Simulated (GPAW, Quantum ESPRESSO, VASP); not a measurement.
**Code comparison for ReCl6 (P1, 7 atoms in the cell)**

Self-consistent single point, at a second geometry (atoms moved at random). First geometry:

```yaml
crystal:
  lattice:
    - [3.04824, 1.75990, 5.55205]
    - [-3.04824, 1.75990, 5.55205]
    - [0.00000, -3.51980, 5.55205]
  atoms:
    - { symbol: Re, position: [0.00000, 0.00000, 0.00000] }
    - { symbol: Cl, position: [0.61790, 0.23109, 0.91394] }
    - { symbol: Cl, position: [0.38210, 0.76891, 0.08606] }
    - { symbol: Cl, position: [0.91394, 0.61790, 0.23109] }
    - { symbol: Cl, position: [0.08606, 0.38210, 0.76891] }
    - { symbol: Cl, position: [0.23109, 0.91394, 0.61790] }
    - { symbol: Cl, position: [0.76891, 0.08606, 0.38210] }
```
Second geometry:
```yaml
crystal:
  lattice:
    - [3.04824, 1.75990, 5.55205]
    - [-3.04824, 1.75990, 5.55205]
    - [0.00000, -3.51980, 5.55205]
  atoms:
    - { symbol: Re, position: [0.99486, 0.00791, 0.99749] }
    - { symbol: Cl, position: [0.62628, 0.23078, 0.89794] }
    - { symbol: Cl, position: [0.38217, 0.76317, 0.09247] }
    - { symbol: Cl, position: [0.91930, 0.61362, 0.23198] }
    - { symbol: Cl, position: [0.08225, 0.38371, 0.76947] }
    - { symbol: Cl, position: [0.22734, 0.91032, 0.62931] }
    - { symbol: Cl, position: [0.76780, 0.09049, 0.38133] }
```
(All runs started spin-polarised. At the second geometry they ended with a net moment, in ferromagnetic order, as the cell holds one Re atom.)

Shared settings, as Quantum ESPRESSO writes them: occupations = smearing; smearing = gaussian; degauss = 0.0073499 Ry; nspin = 2; K_POINTS = automatic 3 3 3 0 0 0. Potentials and cutoffs stand in the table.

```tsv
code	model	ΔF from the first geometry (meV/atom)	pressure (GPa)	largest force (eV/Å)	size of the net moment (μB/atom)	cutoff
GPAW	PBEsol, GPAW PAW datasets PBEsol (made by gpaw-setup)	7.3	-1.14	0.923	0.14	550 eV
Quantum ESPRESSO	PBEsol, PseudoDojo standard norm-conserving (PBESOL) pseudopotentials	7.3	-0.97	0.928	0.14	75 Ry
VASP	PBEsol, VASP's PBE PAW potentials (set 64)	7.6	-1.28	0.954	0.14	300 eV
```

Size of the force on each atom (eV/Å): Sizes of forces hide their directions.

```
code                Re1    Cl2    Cl3    Cl4    Cl5    Cl6    Cl7
----------------  -----  -----  -----  -----  -----  -----  -----
GPAW              0.923  0.255  0.602  0.470  0.074  0.439  0.304
Quantum ESPRESSO  0.928  0.256  0.613  0.480  0.070  0.427  0.313
VASP              0.954  0.255  0.564  0.431  0.118  0.510  0.257
```

On GPAW's run: spin-orbit coupling is off. With one magnetic atom in the cell only a parallel order is possible.

The spread over the programs that give each value: ΔF from the first geometry within 0.3 meV/atom; pressure within 0.31 GPa; largest force within 0.031 eV/Å; size of the net moment within 0.00 μB/atom.

The shared mesh is coarse (it stands for a supercell whose shortest vector is 18 Å), so the values are not converged in it.

VASP's run is marked for a possible Pulay error in its stress at this cutoff; no cutoff test was made.

The starting cell comes from a database of computed structures (which also holds hypothetical and non-ambient phases and stackings), without a prior relaxation at this level. For this run, on top of that: atoms moved at random.

Left out of this page: unnamed code, CP2K and SIESTA (not drawn, or without a comparable value).
